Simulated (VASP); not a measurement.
# TiSiPb with PBE + D4: from relaxation to properties

Aim: relax TiSiPb, then compute properties on the relaxed cell. The steps: rough relaxation of the start cell, full relaxation (PBE + D4), density, ELF and potential (PBE + D4), band structure (PBE + D4), density of states (PBE + D4), volume scan with PBE + D4, fit for PBE + D4, electric field gradients (PBE + D4), vibrations at Γ (PBE + D4) and band structure (PBE + D4), changed input. The cell is invented: it takes the structure of a Materials Project entry for SrSiGe (space group 187 there), with some of its atoms replaced by other elements, volume scaled by an estimate. It may not be a known or stable phase.

Calculated with VASP 6.6.1; PBE with D4; plane waves and PAW (Pb_d, Ti_sv, Si); invented cell.

### Step 1. The starting structure

Before any relaxation, the start is as follows. It takes space group P-6m2 (No. 187, hexagonal). The conventional cell has a = 4.199 Å, b = 4.199 Å, c = 4.390 Å, α = 90.00°, β = 90.00°, γ = 120.00°. Nearest to Pb lie 6 Si at 3.27 Å and 6 Ti at 3.27 Å. Ti has 3 Si at 2.42 Å and 6 Pb at 3.27 Å nearest. Nearest to Si lie 3 Ti at 2.42 Å and 6 Pb at 3.27 Å. It derives from SrSiGe. it takes the structure of a Materials Project entry for SrSiGe (space group 187 there), with some of its atoms replaced by other elements, volume scaled by an estimate. Farther neighbours are not listed.

### Step 2. Rough relaxation of the start cell

The start is only an estimate, so a cheap relaxation brings it near a minimum before any careful run. PBE, the usual starting point, adds the gradient of the density. A dispersion term adds the long-range attraction that semilocal functionals lack. D4 lets the coefficients depend on atomic charges too.

File INCAR:

```
SYSTEM = TiSiPb
PREC = Normal
ENCUT = 400
EDIFF = 1E-05
NELM = 60
ISMEAR = 1
SIGMA = 0.2
LREAL = .FALSE.
ALGO = Fast
GGA = PE
IVDW = 13
NBANDS = 21
LORBIT = 11
LWAVE = .FALSE.
LCHARG = .FALSE.
IBRION = 2
NSW = 40
ISIF = 3
EDIFFG = -0.04
```

File POSCAR:

```
TiSiPb
1.0
    4.1993000000      0.0000000000      0.0000000000
   -2.0996500000      3.6367000000      0.0000000000
    0.0000000000      0.0000000000      4.3904700000
Pb Ti Si
1 1 1
Direct
    0.6666666700      0.3333333300      0.0000000000
    0.0000000000      0.0000000000      0.5000000000
    0.3333333300      0.6666666700      0.5000000000
```

File KPOINTS:

```
Automatic mesh
0
Gamma
5 5 4
0 0 0
```

Potentials, in the order of the species: Pb_d, Ti_sv and Si (PBE family, release 64).

The run is started by

```bash
> mpirun -np 1 vasp_std
```

What it wrote:

```text
[banner, memory and clock lines left out]
running    1 mpi-ranks, on    1 nodes
 distrk:  each k-point on    1 cores,    1 groups
 distr:  one band on    1 cores,    1 groups

 POSCAR found type information on POSCAR PbTiSi
 POSCAR found :  3 types and       3 ions
 LDA part: xc-table for (Slater+PW92), standard interpolation
 POSCAR, INCAR and KPOINTS ok, starting setup
 FFT: planning ... GRIDC
 FFT: planning ... GRID_SOFT
 FFT: planning ... GRID
 WAVECAR not read
 entering main loop
       N       E                     dE             d eps       ncg     rms          rms(c)
DAV:   1     0.282678899789E+03    0.28268E+03   -0.13155E+04   630   0.136E+03
DAV:   2     0.807377930918E+01   -0.27461E+03   -0.26720E+03   640   0.403E+02
DAV:   3    -0.159821884852E+02   -0.24056E+02   -0.23533E+02  1080   0.122E+02
DAV:   4    -0.180370980140E+02   -0.20549E+01   -0.20282E+01   899   0.242E+01
DAV:   5    -0.181638004581E+02   -0.12670E+00   -0.12667E+00   915   0.534E+00    0.103E+01
RMM:   6    -0.166580943500E+02    0.15057E+01   -0.14872E+01   730   0.237E+01    0.541E+00
RMM:   7    -0.158979059213E+02    0.76019E+00   -0.18843E+00   719   0.120E+01    0.222E+00
RMM:   8    -0.159144622067E+02   -0.16556E-01   -0.65679E-01   838   0.448E+00    0.101E+00
RMM:   9    -0.159226723962E+02   -0.82102E-02   -0.17681E-01   841   0.334E+00    0.344E-01
RMM:  10    -0.159328568717E+02   -0.10184E-01   -0.12302E-01   881   0.164E+00    0.275E-01
RMM:  11    -0.159366593758E+02   -0.38025E-02   -0.48080E-02   921   0.107E+00    0.260E-01
RMM:  12    -0.159389328999E+02   -0.22735E-02   -0.27480E-02   903   0.702E-01    0.955E-02
RMM:  13    -0.159401237845E+02   -0.11909E-02   -0.14691E-02   874   0.445E-01    0.670E-02
RMM:  14    -0.159406341649E+02   -0.51038E-03   -0.64646E-03   798   0.334E-01    0.118E-02
RMM:  15    -0.159410692180E+02   -0.43505E-03   -0.49902E-03   720   0.222E-01    0.390E-02
RMM:  16    -0.159412543803E+02   -0.18516E-03   -0.22856E-03   723   0.169E-01    0.250E-02
RMM:  17    -0.159413923086E+02   -0.13793E-03   -0.16393E-03   685   0.128E-01    0.107E-02
RMM:  18    -0.159414724159E+02   -0.80107E-04   -0.95459E-04   618   0.970E-02    0.101E-02
RMM:  19    -0.159415296979E+02   -0.57282E-04   -0.66588E-04   562   0.739E-02    0.199E-02
RMM:  20    -0.159415664592E+02   -0.36761E-04   -0.43196E-04   557   0.576E-02    0.308E-02
RMM:  21    -0.159415912160E+02   -0.24757E-04   -0.29345E-04   495   0.474E-02    0.337E-02
RMM:  22    -0.159416092035E+02   -0.17987E-04   -0.20912E-04   449   0.394E-02    0.379E-02
RMM:  23    -0.159416216670E+02   -0.12464E-04   -0.15071E-04   448   0.356E-02    0.402E-02
RMM:  24    -0.159416291597E+02   -0.74927E-05   -0.94328E-05   421   0.294E-02
   1 F= -.16931935E+02 E0= -.16927963E+02  d E =-.169319E+02
 curvature:   0.00 expect dE= 0.000E+00 dE for cont linesearch  0.000E+00
 trial: gam= 0.00000 g(F)=  0.186E-43 g(S)=  0.157E+00 ort = 0.000E+00 (trialstep = 0.100E+01)
 search vector abs. value=  0.157E+00
 bond charge predicted
       N       E                     dE             d eps       ncg     rms          rms(c)
DAV:   1    -0.165457717347E+02   -0.60415E+00   -0.22152E+01   720   0.509E+01    0.467E+00
RMM:   2    -0.162373373445E+02    0.30843E+00   -0.11360E+00   714   0.918E+00    0.271E+00
RMM:   3    -0.161236034876E+02    0.11373E+00   -0.29331E-01   732   0.547E+00    0.172E+00
RMM:   4    -0.160586174855E+02    0.64986E-01   -0.13184E-01   786   0.318E+00    0.335E-01
RMM:   5    -0.160585462879E+02    0.71198E-04   -0.49327E-02   884   0.167E+00    0.186E-01
RMM:   6    -0.160599250000E+02   -0.13787E-02   -0.24828E-02   931   0.956E-01    0.128E-01
RMM:   7    -0.160611679688E+02   -0.12430E-02   -0.13941E-02   919   0.546E-01    0.191E-01
RMM:   8    -0.160613835556E+02   -0.21559E-03   -0.51023E-03   829   0.423E-01    0.131E-01
RMM:   9    -0.160618530808E+02   -0.46953E-03   -0.50668E-03   814   0.250E-01    0.156E-01
RMM:  10    -0.160620099772E+02   -0.15690E-03   -0.17865E-03   761   0.182E-01    0.164E-01
RMM:  11    -0.160621356492E+02   -0.12567E-03   -0.15775E-03   709   0.126E-01    0.163E-01
RMM:  12    -0.160621601363E+02   -0.24487E-04   -0.62034E-04   660   0.960E-02    0.154E-01
RMM:  13    -0.160621930751E+02   -0.32939E-04   -0.60555E-04   601   0.800E-02    0.133E-01
RMM:  14    -0.160622032920E+02   -0.10217E-04   -0.26630E-04   574   0.665E-02    0.124E-01
RMM:  15    -0.160622089261E+02   -0.56342E-05   -0.23895E-04   566   0.616E-02    0.107E-01
RMM:  16    -0.160621889252E+02    0.20001E-04   -0.20420E-04   693   0.912E-02    0.392E-02
RMM:  17    -0.160621932457E+02   -0.43205E-05   -0.93822E-05   536   0.455E-02
   2 F= -.17063291E+02 E0= -.17061374E+02  d E =-.131357E+00
[...]
3 F= -.17150568E+02 E0= -.17152885E+02  d E =-.218634E+00
[...]
4 F= -.17156872E+02 E0= -.17158101E+02  d E =-.630371E-02
 trial-energy change:   -0.006304  1 .order   -0.004930   -0.076025    0.066164
 step:   0.6896(harm=  0.6715)  dis= 0.00000  next Energy=   -17.171665 (dE=-0.211E-01)
 bond charge predicted
       N       E                     dE             d eps       ncg     rms          rms(c)
DAV:   1    -0.165802565706E+02   -0.51693E+00   -0.11172E+01   802   0.501E+01    0.530E+00
RMM:   2    -0.163938154708E+02    0.18644E+00   -0.20315E+00   690   0.157E+01    0.301E+00
RMM:   3    -0.161180994245E+02    0.27572E+00   -0.37586E-01   714   0.651E+00    0.897E-01
RMM:   4    -0.161038192460E+02    0.14280E-01   -0.15313E-01   798   0.386E+00    0.254E-01
RMM:   5    -0.161074735817E+02   -0.36543E-02   -0.56636E-02   838   0.179E+00    0.196E-01
RMM:   6    -0.161093296680E+02   -0.18561E-02   -0.19262E-02   959   0.911E-01    0.220E-01
RMM:   7    -0.161103382597E+02   -0.10086E-02   -0.11260E-02   947   0.476E-01    0.249E-01
RMM:   8    -0.161116169919E+02   -0.12787E-02   -0.75349E-03   778   0.502E-01    0.271E-01
RMM:   9    -0.161132847719E+02   -0.16678E-02   -0.87791E-03   841   0.620E-01    0.512E-01
RMM:  10    -0.161151724032E+02   -0.18876E-02   -0.60464E-03   839   0.518E-01    0.825E-01
RMM:  11    -0.161126227964E+02    0.25496E-02   -0.75439E-03   831   0.933E-01    0.190E-01
RMM:  12    -0.161129578806E+02   -0.33508E-03   -0.43469E-03   801   0.592E-01    0.220E-01
RMM:  13    -0.161129337193E+02    0.24161E-04   -0.57952E-04   870   0.186E-01    0.221E-01
RMM:  14    -0.161129679626E+02   -0.34243E-04   -0.57390E-04   731   0.100E-01    0.237E-01
RMM:  15    -0.161127792818E+02    0.18868E-03   -0.58745E-04   789   0.230E-01    0.106E-01
RMM:  16    -0.161127659446E+02    0.13337E-04   -0.47892E-04   804   0.177E-01    0.115E-02
RMM:  17    -0.161127790346E+02   -0.13090E-04   -0.15434E-04   624   0.604E-02    0.221E-02
RMM:  18    -0.161127868567E+02   -0.78221E-05   -0.10377E-04   518   0.394E-02    0.210E-02
RMM:  19    -0.161127923448E+02   -0.54882E-05   -0.70064E-05   470   0.332E-02
   5 F= -.17171718E+02 E0= -.17173571E+02  d E =-.211493E-01
 curvature:  -0.46 expect dE=-0.574E-05 dE for cont linesearch -0.108E-05
 trial: gam= 0.00134 g(F)=  0.154E-43 g(S)=  0.126E-04 ort = 0.442E-03 (trialstep = 0.114E+01)
 search vector abs. value=  0.139E-04
 reached required accuracy - stopping structural energy minimisation
```

Elapsed: 63 s, on 1 MPI rank of AMD EPYC 7R43, shared host; peak memory 0.12 GiB.

Lines that name or quote the potential files are left out of all logs, and their timing lines are given in words.

OUTCAR, selected parts (step 2):

```text
ion  position               nearest neighbor table
   1  0.667  0.333  0.000-   3 3.27   3 3.27   2 3.27   2 3.27   3 3.27   3 3.27   2 3.27   2 3.27
                             2 3.27   2 3.27   3 3.27   3 3.27
   2  0.000  0.000  0.500-   3 2.42   3 2.42   3 2.42   1 3.27   1 3.27   1 3.27   1 3.27   1 3.27
                             1 3.27
   3  0.333  0.667  0.500-   2 2.42   2 2.42   2 2.42   1 3.27   1 3.27   1 3.27   1 3.27   1 3.27
                             1 3.27

  LATTYP: Found a hexagonal cell.
 ALAT       =     4.1993000000
 C/A-ratio  =     1.0455242540

 Subroutine GETGRP returns: Found 12 space group operations
 (whereof 12 operations were pure point group operations)

The static configuration has the point symmetry D_3h.

 Found     15 irreducible k-points:

   k-points           NKPTS =     15   k-points in BZ     NKDIM =     15   number of bands    NBANDS=     21

   dimension x,y,z NGX =    24 NGY =   24 NGZ =   24
   dimension x,y,z NGXF=    48 NGYF=   48 NGZF=   48

   ENCUT  =  400.0 eV  29.40 Ry    5.42 a.u.   6.85  6.85  7.16*2*pi/ulx,y,z

   NELECT =      30.0000    total number of electrons

 k-points in reciprocal lattice and weights: Automatic mesh
   0.00000000  0.00000000  0.00000000       0.010
   0.20000000  0.00000000  0.00000000       0.060
   0.40000000  0.00000000  0.00000000       0.060
   0.20000000  0.20000000  0.00000000       0.060
   0.40000000  0.20000000  0.00000000       0.060
   0.00000000  0.00000000  0.25000000       0.020
   0.20000000  0.00000000  0.25000000       0.120
   0.40000000  0.00000000  0.25000000       0.120
   0.20000000  0.20000000  0.25000000       0.120
[...]
0.20000000  0.20000000  0.50000000       0.060
   0.40000000  0.20000000  0.50000000       0.060

 average (electrostatic) potential at core
       1 -89.2331       2 -72.9517       3 -80.9721

 E-fermi :   7.9308

 k-point     1 :       0.0000    0.0000    0.0000
  band No.  band energies     occupation
    ...
     10      -3.3061      2.00000
     11       3.8576      2.00000
     12       5.3463      2.00000
     13       5.3463      2.00000
     14       7.1546      2.00000
     15       8.3048     -0.02376
     16       8.9712     -0.00000
     17       8.9712     -0.00000
     18       9.9099     -0.00000
     19       9.9099     -0.00000
    ...

 k-point     2 :       0.2000    0.0000    0.0000
  band No.  band energies     occupation
    ...
     11       2.5253      2.00000
     12       5.4425      2.00000
     13       6.1367      2.00000
     14       7.0544      2.00000
     15       7.6947      2.07027
     16       8.9417     -0.00000
     17       9.1580     -0.00000
     18       9.4692     -0.00000
     19       9.5878     -0.00000
     20      12.4131      0.00000
    ...

 k-point     3 :       0.4000    0.0000    0.0000
  band No.  band energies     occupation
    ...
     11       0.6467      2.00000
     12       5.6055      2.00000
     13       6.0142      2.00000
     14       7.0476      2.00000
     15       7.4155      2.00164
     16       8.4328     -0.00221
     17       8.8954     -0.00000
     18       9.7618     -0.00000
     19      10.5362     -0.00000
     20      12.3564      0.00000
    ...

  DFT-D4 for vdW energy calculation

  Edisp (eV):   -1.05893

  Total       0.01096     0.01096    -0.02329     0.00000    -0.00000     0.00000
  in kB       0.28165     0.28165    -0.59874     0.00000    -0.00000     0.00000
  external pressure =       -0.01 kB  Pullay stress =        0.00 kB

  energy-cutoff  :      400.00
  volume of cell :       62.33
      direct lattice vectors                 reciprocal lattice vectors
     4.317694708  0.000000000  0.000000000     0.231605073  0.133717270 -0.000000000
    -2.158847354  3.739232785 -0.000000000     0.000000000  0.267434540 -0.000000000
     0.000000000  0.000000000  3.860603555    -0.000000000  0.000000000  0.259026856

 POSITION                                       TOTAL-FORCE (eV/Angst)
 -----------------------------------------------------------------------------------
      2.15885      1.24641      0.00000        -0.000000      0.000000      0.000000
      0.00000      0.00000      1.93030         0.000000      0.000000      0.000000
     -0.00000      2.49282      1.93030         0.000000     -0.000000     -0.000000
 -----------------------------------------------------------------------------------
    total drift:                               -0.000015      0.000009      0.000000

  FREE ENERGIE OF THE ION-ELECTRON SYSTEM (eV)
  ---------------------------------------------------
  free  energy   TOTEN  =       -17.1717175420 eV

  energy  without entropy=      -17.1772769657  energy(sigma->0) =      -17.17357068

 reached required accuracy - stopping structural energy minimisation

 total charge
# of ion       s       p       d       tot
------------------------------------------
    1        1.311   0.881   9.825  12.016
    2        2.195   6.090   1.986  10.271
    3        0.824   0.863   0.000   1.687
--------------------------------------------------
tot          4.330   7.834  11.810  23.974

[... 3 further parts left out ...]
```

CONTCAR:

```
TiSiPb
   1.00000000000000
     4.3176947077063375    0.0000000000000000    0.0000000000000000
    -2.1588473538531687    3.7392327853793490   -0.0000000000000000
     0.0000000000000000    0.0000000000000000    3.8606035550384155
  Pb              Ti              Si
     1     1     1
Direct
     0.6666666699999979    0.3333333300000021    0.0000000000000000
     0.0000000000000000    0.0000000000000000    0.5000000000000000
     0.3333333300000021    0.6666666699999979    0.5000000000000000
```

The k-mesh is coarse for a metal. This relaxation is a rough one on cheap settings, only to bring the start near its minimum. Dispersion corrections of this kind ignore metallic screening and tend to overbind metals. The run keeps the 12 symmetry operations of its start, so it cannot find a distortion of lower symmetry.

Relaxation path:

| step | energy less that of the first step (eV) | largest force (eV/Å) | pressure (GPa) | volume (Å³) |
| --- | --- | --- | --- | --- |
| 1 | 0.0000 | 0.0000 | -0.57 | 67.05 |
| 2 | -0.1314 | 0.0000 | -1.65 | 66.20 |
| 3 | -0.2186 | 0.0000 | -2.73 | 64.87 |
| 4 | -0.2249 | 0.0000 | 2.46 | 60.29 |
| 5 | -0.2398 | 0.0000 | 0.00 | 62.33 |

| cell as run | before | after | change |
| --- | --- | --- | --- |
| a (Å) | 4.199 | 4.318 | +2.8 % |
| b (Å) | 4.199 | 4.318 | +2.8 % |
| c (Å) | 4.390 | 3.861 | -12.1 % |
| volume (Å³/atom) | 22.35 | 20.78 | -7.0 % |

Final coordinates:

```
Pb Ti Si
1.0
     4.31769    0.00000    0.00000
    -2.15885    3.73923    0.00000
     0.00000    0.00000    3.86060
Pb Ti Si
1 1 1
Cartesian
  2.1588 1.2464 0.0000
  0.0000 0.0000 1.9303
  0.0000 2.4928 1.9303
```

This step gave:

```yaml
electrons: 30
bands: 21
irreducible_k_points: 15
symmetry_operations: 12
free_energy_toten: -17.17 eV
energy_at_zero_smearing: -17.17 eV
fermi_energy: 7.931 eV
pressure: -0.001181 GPa
metallic: yes
scf_cycles_over_all_ionic_steps: 102
```

It ends with forces that vanish by symmetry and a pressure of 0.00 GPa.

(Part 1 of 6 ends here.)

[Lines on the potential files, build, host, timing and source positions are cut from VASP's logs without a mark.]

[Logs are printed without paths, hosts, clocks, repeated set-up lines and the standing remarks that a program may print on its own settings, such as how far it seeks lower states.]

[Hosts, paths, dates, database ids (printed as entryN), source tags and the programs' standing remarks are cut or masked in the printed files.]

[A measured line is paired with the nearest computed mode of its activity, which favours agreement.]

[In band tables of VASP the shares of atoms and orbitals are scaled to a sum of 1 inside the atoms' spheres.]
